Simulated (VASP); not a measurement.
Input:

```
CELL_PARAMETERS angstrom
      4.69500     0.00000     0.00000
      0.00000     4.69500     0.00000
      0.00000     0.00000     3.18170
ATOMIC_POSITIONS crystal
  Co 0.00000 0.00000 0.00000
  Co 0.50000 0.50000 0.50000
  F  0.30346 0.30346 0.00000
  F  0.19654 0.80346 0.50000
  F  0.69654 0.69654 0.00000
  F  0.80346 0.19654 0.50000
```
Starting moments (μB, in the order of the record's atoms Co Co F F F F): 3.0 3.0 0.0 0.0 0.0 0.0.

Calculation: PBEsol GGA, VASP's PBE PAW potentials (set 64) (plane waves; VASP 6.6.1). Settings: 400 eV cut-off, 4×4×5 Γ-centred mesh, Gaussian smearing of 0.10 eV, potentials Co F.

At this cut-off the stress carries a Pulay error, which pulls relaxed volumes low. Energy and stress use the plane-wave basis of the starting cell. The moments were started parallel, and other spin orders were not tried in this run.

### Question
The ions, cell shape and volume are relaxed. Give the cell that the relaxation ends in.

### Answer

```
CELL_PARAMETERS angstrom
      4.54305     0.00000     0.00000
      0.00000     4.54305     0.00000
      0.00000     0.00000     3.12736
ATOMIC_POSITIONS crystal
  Co 0.00000 0.00000 0.00000
  Co 0.50000 0.50000 0.50000
  F  0.30250 0.30250 0.00000
  F  0.19750 0.80250 0.50000
  F  0.69750 0.69750 0.00000
  F  0.80250 0.19750 0.50000
```
Space group P4_2/mnm (136), at a tolerance of 0.03 Å. The cell ends with 6.00 μB, on the sites 2.67 2.67 0.14 0.14 0.14 0.14 μB.

### Question
How do energy and volume change from the first to the last step?

### Answer
The energy (σ→0) changes by -43.5 meV/atom and the volume by -8.0 %, in 10 ionic steps.

The structure comes from a measured CoF2 entry (P4_2/mnm) of the Crystallography Open Database, whose conditions weren't checked. This run relaxes it. Symmetry was kept, so distortions that lower it aren't found. The k-mesh is coarse (spacing up to 0.40 per Å, 2π included), so the numbers may not be converged in it. The run is one of a series of settings (EDIFFG = -0.01, IBRION = 2, ISIF = 3, NSW = 50 against the base run), some of them coarse on purpose.
